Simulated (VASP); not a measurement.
Computed with PBE GGA, VASP's PBE PAW potentials (set 64) (plane waves; VASP).

Input for VASP

INCAR:
```
NELM = 100   # most electronic steps
ISIF = 2   # forces and stress, cell fixed
SIGMA = 0.1
SYSTEM = Cr
LASPH = T
ISMEAR = 0
PREC = Accurate
LMAXMIX = 4   # l cut-off of mixed one-centre charges
ALGO = Normal   # blocked Davidson
ISPIN = 2   # spin-polarised
LORBIT = 11   # lm-projected
LCHARG = F
ENCUT = 300
GGA = PE
LREAL = F
LWAVE = F
EDIFF = 1E-6
```

**KPOINTS**
```
Automatic mesh
0
Gamma
2 2 2
0 0 0
```

File POSCAR:
```
Cr
2.96890
  1.0000000000   0.0000000000   0.0000000000
  0.0000000000   1.0000000000   0.0000000000
  0.0000000000   0.0000000000   1.0000000000
Cr
2
Cartesian
  0.0057460000  -0.0039820000  -0.0026320000
  0.4942540000   0.5039820000   0.5026320000
```

POTCAR, in this order: Cr_pv (PBE.64 set). Program: vasp_std. The INCAR's line for the spin-polarised start is left out here.

What VASP printed:

**OSZICAR**
```
       N       E                     dE             d eps       ncg     rms          rms(c)
DAV:   1     0.177903939857E+03    0.17790E+03   -0.10600E+04   632   0.106E+03
DAV:   2    -0.128626155740E+02   -0.19077E+03   -0.18626E+03   636   0.354E+02
DAV:   3    -0.186788766980E+02   -0.58163E+01   -0.57092E+01   667   0.736E+01
DAV:   4    -0.187567808984E+02   -0.77904E-01   -0.77875E-01   815   0.757E+00
DAV:   5    -0.187580779577E+02   -0.12971E-02   -0.12970E-02   710   0.833E-01    0.233E+01
DAV:   6    -0.172880199876E+02    0.14701E+01   -0.20851E+01   617   0.476E+01    0.759E+00
DAV:   7    -0.172089115979E+02    0.79108E-01   -0.21711E+00   650   0.153E+01    0.495E+00
DAV:   8    -0.173271231946E+02   -0.11821E+00   -0.23341E-01   656   0.287E+00    0.177E+00
DAV:   9    -0.173382667031E+02   -0.11144E-01   -0.53488E-02   647   0.183E+00    0.127E+00
DAV:  10    -0.173396262608E+02   -0.13596E-02   -0.19517E-02   653   0.106E+00    0.112E+00
DAV:  11    -0.173502334621E+02   -0.10607E-01   -0.43067E-03   650   0.540E-01    0.764E-02
DAV:  12    -0.173502694331E+02   -0.35971E-04   -0.98214E-05   769   0.892E-02    0.234E-02
DAV:  13    -0.173502679266E+02    0.15065E-05   -0.27105E-05   677   0.484E-02    0.139E-02
DAV:  14    -0.173502676131E+02    0.31358E-06   -0.20613E-06   496   0.124E-02
   1 F= -.17350268E+02 E0= -.17350263E+02  d E =-.950921E-05  mag=     0.0001
```

OUTCAR:
```
------------------------ aborting loop because EDIFF is reached ----------------------------------------
  FORCE on cell =-STRESS in cart. coord.  units (eV):
  Direction    XX          YY          ZZ          XY          YZ          ZX
  --------------------------------------------------------------------------------------
  Total       -3.8121716     -3.8538344     -3.8763261     -0.0124392      0.0063245     -0.0085477
  in kB     -233.3975619   -235.9483407   -237.3253770     -0.7615807      0.3872122     -0.5233274
  external PRESSURE =    -235.5570932 kB  Pullay stress =       0.0000000 kB
  volume of cell :       26.17
      direct lattice vectors                 reciprocal lattice vectors
     2.968900000  0.000000000  0.000000000     0.336825087  0.000000000  0.000000000
     0.000000000  2.968900000  0.000000000     0.000000000  0.336825087  0.000000000
     0.000000000  0.000000000  2.968900000     0.000000000  0.000000000  0.336825087
 POSITION                                       TOTAL-FORCE (eV/Angst)
 -----------------------------------------------------------------------------------
      0.01706      2.95708      2.96109        -0.166860      0.108783      0.069651
      1.46739      1.49627      1.49226         0.166860     -0.108783     -0.069651
 -----------------------------------------------------------------------------------
    total drift:                                0.000000      0.000000      0.000000
  FREE ENERGIE OF THE ION-ELECTRON SYSTEM (eV)
  ---------------------------------------------------
  free  energy   TOTEN  =       -17.3502676131 eV

  energy  without entropy=      -17.3502581039  energy(sigma->0) =      -17.35026286

 total charge

# of ion       s       p       d       tot
------------------------------------------
    1        0.370   6.208   4.335  10.913
    2        0.370   6.208   4.335  10.913
--------------------------------------------------
tot          0.739  12.415   8.671  21.826

 magnetization (x)

# of ion       s       p       d       tot
------------------------------------------
    1       -0.000   0.000  -0.000  -0.000
    2       -0.000   0.000  -0.000  -0.000
--------------------------------------------------
tot         -0.000   0.000  -0.000  -0.000
```
(Selected blocks of OUTCAR.)

At this cut-off the stress carries a Pulay error, which pulls relaxed volumes low.  The run has a spin-polarised start. The moments fell to zero, so the energy, forces and stress are those of non-magnetic bcc chromium. Chromium's ground state is antiferromagnetic, an order that was not tried in this run.

The structure comes from a computed database's Cr entry; how it stands against other phases isn't given here. The cell was not relaxed at this level, atoms are displaced from their ideal sites. The k-mesh is coarse (spacing up to 1.06 per Å, 2π included), so the numbers may not be converged in it. The run is one of a series of settings (KPOINTS 2×2×2 Γ-centred mesh against the base run), some of them coarse on purpose.
